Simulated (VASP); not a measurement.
Level of theory: PBE GGA, VASP's PBE PAW potentials (set 64) (plane waves; VASP 6.6.1).

Input for VASP

**POSCAR**
```
ScAl3
1
    3.9978780000     0.0000000000     0.0000000000
    0.0000000000     3.9978780000     0.0000000000
    0.0000000000     0.0000000000     3.9978780000
Sc Al
1 3
Direct
  0.0000000000   0.0000000000   0.0000000000
  0.5000000000   0.0000000000   0.5000000000
  0.0000000000   0.5000000000   0.5000000000
  0.5000000000   0.5000000000   0.0000000000
```

**KPOINTS**
```
Automatic
0
gamma
7 7 7
```

**INCAR**
```
SYSTEM  =  ScAl3
PREC  =  Accurate; ENCUT  =  300; LREAL  =  .False.
LASPH  =  .True.
EDIFF  =  1E-6; NELM  =  100; ALGO  =  Normal
LMAXMIX  =  4
ISMEAR  =  -1; SIGMA  =  0.1
GGA  =  PE
ISIF  =  2
LWAVE  =  .False.; LCHARG  =  .False.
```

POTCAR, in this order: Sc_sv Al (PBE.64 set). Program: vasp_std.

What VASP printed:

**OSZICAR**
```
       N       E                     dE             d eps       ncg     rms          rms(c)
DAV:   1     0.752882235431E+02    0.75288E+02   -0.63507E+03   600   0.850E+02
DAV:   2    -0.145211033872E+02   -0.89809E+02   -0.87927E+02   578   0.298E+02
DAV:   3    -0.200237363199E+02   -0.55026E+01   -0.51763E+01   874   0.563E+01
DAV:   4    -0.201195286331E+02   -0.95792E-01   -0.95434E-01   828   0.741E+00
DAV:   5    -0.201203426330E+02   -0.81400E-03   -0.81391E-03   760   0.706E-01    0.992E+00
DAV:   6    -0.192510333931E+02    0.86931E+00   -0.43599E+00   928   0.246E+01    0.371E+00
DAV:   7    -0.192015997647E+02    0.49434E-01   -0.78876E-02   628   0.229E+00    0.205E+00
DAV:   8    -0.191795048643E+02    0.22095E-01   -0.31611E-02   812   0.142E+00    0.209E-01
DAV:   9    -0.191792349980E+02    0.26987E-03   -0.26509E-03   674   0.387E-01    0.871E-02
DAV:  10    -0.191791959677E+02    0.39030E-04   -0.18306E-04   862   0.137E-01    0.865E-02
DAV:  11    -0.191791968068E+02   -0.83910E-06   -0.78910E-06   658   0.184E-02
   1 F= -.19179197E+02 E0= -.19159517E+02  d E =-.393586E-01
```

### OUTCAR
```
------------------------ aborting loop because EDIFF is reached ----------------------------------------
  FORCE on cell =-STRESS in cart. coord.  units (eV):
  Direction    XX          YY          ZZ          XY          YZ          ZX
  --------------------------------------------------------------------------------------
  Total        3.1771846      3.1771846      3.1771846     -0.0000000     -0.0000000     -0.0000000
  in kB       79.6644250     79.6644250     79.6644250     -0.0000000     -0.0000000     -0.0000000
  external PRESSURE =      79.6644250 kB  Pullay stress =       0.0000000 kB
  volume of cell :       63.90
      direct lattice vectors                 reciprocal lattice vectors
     3.997878000  0.000000000  0.000000000     0.250132695  0.000000000  0.000000000
     0.000000000  3.997878000  0.000000000     0.000000000  0.250132695  0.000000000
     0.000000000  0.000000000  3.997878000     0.000000000  0.000000000  0.250132695
 POSITION                                       TOTAL-FORCE (eV/Angst)
 -----------------------------------------------------------------------------------
      0.00000      0.00000      0.00000         0.000000      0.000000      0.000000
      1.99894      0.00000      1.99894         0.000000      0.000000      0.000000
      0.00000      1.99894      1.99894         0.000000      0.000000      0.000000
      1.99894      1.99894      0.00000         0.000000      0.000000      0.000000
 -----------------------------------------------------------------------------------
    total drift:                               -0.000000      0.000000      0.000000
  FREE ENERGIE OF THE ION-ELECTRON SYSTEM (eV)
  ---------------------------------------------------
  free  energy   TOTEN  =       -19.1791968068 eV

  energy  without entropy=      -19.1398381915  energy(sigma->0) =      -19.15951750
```
(Selected blocks of OUTCAR.)

At this cut-off the stress carries a Pulay error, which pulls relaxed volumes low.

The structure comes from a computed database's ScAl3 entry; how it stands against other phases isn't given here. The cell was scaled from that entry's and not relaxed: it is compressed, hence the large positive pressure.
